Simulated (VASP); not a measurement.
Level of theory: PBEsol GGA, VASP's PBE PAW potentials (set 64) (plane waves; VASP).

Input for VASP

**KPOINTS**
```
Automatic mesh
0
Gamma
12 12 12
0 0 0
```

### POSCAR
```
TmTe
1
    0.0000000000     2.9963264619     2.9963264619
    2.9963264619     0.0000000000     2.9963264619
    2.9963264619     2.9963264619     0.0000000000
Tm Te
1 1
Direct
  0.5000000000   0.5000000000   0.5000000000
  0.0000000000   0.0000000000   0.0000000000
```

INCAR:
```
ISIF  =  2   # forces and stress, cell fixed
ISMEAR  =  -5   # tetrahedra, Bloechl
LCHARG  =  T
NEDOS  =  601   # DOS grid
EDIFF  =  1E-7   # SCF stop (eV)
GGA  =  PS
NELM  =  100
LWAVE  =  F
ENCUT  =  400
LORBIT  =  11   # lm-projected
PREC  =  Accurate
LREAL  =  F
LASPH  =  T
SYSTEM  =  TmTe
LMAXMIX  =  6   # l cut-off of mixed one-centre charges
ALGO  =  Normal   # blocked Davidson
```

POTCAR, in this order: Tm_3 Te (PBE.64 set). Program: vasp_std.

What VASP printed:

**OSZICAR**
```
       N       E                     dE             d eps       ncg     rms          rms(c)
DAV:   1     0.438000799180E+02    0.43800E+02   -0.53669E+03  1592   0.936E+02
DAV:   2    -0.711687881389E+01   -0.50917E+02   -0.47354E+02  2018   0.265E+02
DAV:   3    -0.107720228816E+02   -0.36551E+01   -0.34586E+01  2519   0.442E+01
DAV:   4    -0.108827229026E+02   -0.11070E+00   -0.10900E+00  2421   0.627E+00
DAV:   5    -0.108862133213E+02   -0.34904E-02   -0.34179E-02  2251   0.960E-01    0.187E+01
DAV:   6    -0.108641360602E+02    0.22077E-01   -0.94699E-02  2587   0.271E+00    0.115E+01
DAV:   7    -0.108786928861E+02   -0.14557E-01   -0.62277E-02  2552   0.258E+00    0.376E-01
DAV:   8    -0.108759717494E+02    0.27211E-02   -0.14146E-02  2572   0.967E-01    0.835E-02
DAV:   9    -0.108759825583E+02   -0.10809E-04   -0.36879E-04  2017   0.164E-01    0.540E-02
DAV:  10    -0.108759797935E+02    0.27647E-05   -0.25496E-05  2250   0.438E-02    0.213E-02
DAV:  11    -0.108759801581E+02   -0.36454E-06   -0.29984E-06  2587   0.161E-02    0.119E-02
DAV:  12    -0.108759795674E+02    0.59067E-06   -0.31555E-07  2494   0.547E-03    0.183E-03
DAV:  13    -0.108759794989E+02    0.68446E-07   -0.24920E-08  1235   0.130E-03
   1 F= -.10875979E+02 E0= -.10875979E+02  d E =0.000000E+00
```

**OUTCAR**
```
------------------------ aborting loop because EDIFF is reached ----------------------------------------
  FORCE on cell =-STRESS in cart. coord.  units (eV):
  Direction    XX          YY          ZZ          XY          YZ          ZX
  --------------------------------------------------------------------------------------
  Total        0.0016159      0.0016159      0.0016159     -0.0000000      0.0000000     -0.0000000
  in kB        0.0481197      0.0481197      0.0481197     -0.0000000      0.0000000     -0.0000000
  external PRESSURE =       0.0481197 kB  Pullay stress =       0.0000000 kB
  volume of cell :       53.80
      direct lattice vectors                 reciprocal lattice vectors
     0.000000000  2.996326462  2.996326462    -0.166871002  0.166871002  0.166871002
     2.996326462  0.000000000  2.996326462     0.166871002 -0.166871002  0.166871002
     2.996326462  2.996326462  0.000000000     0.166871002  0.166871002 -0.166871002
  FREE ENERGIE OF THE ION-ELECTRON SYSTEM (eV)
  ---------------------------------------------------
  free  energy   TOTEN  =       -10.8759794989 eV

  energy  without entropy=      -10.8759794989  energy(sigma->0) =      -10.87597950

 total charge

# of ion       s       p       d       tot
------------------------------------------
    1        0.346   6.655   1.285   8.287
    2        1.333   2.151   0.054   3.538
--------------------------------------------------
tot          1.679   8.806   1.339  11.824
```
(Selected blocks of OUTCAR.)

The 4f electrons are frozen in the core of the lanthanide potential, so 4f levels, which can set the real gap, and their magnetism are missing. For a metal the tetrahedron method with Blöchl corrections gives inexact stress and forces.

The structure comes from a computed database's TmTe entry (Fm-3m); how it stands against other phases isn't given here. It was relaxed first. The electron count is odd and the run is not spin-polarised, which forces a metal.
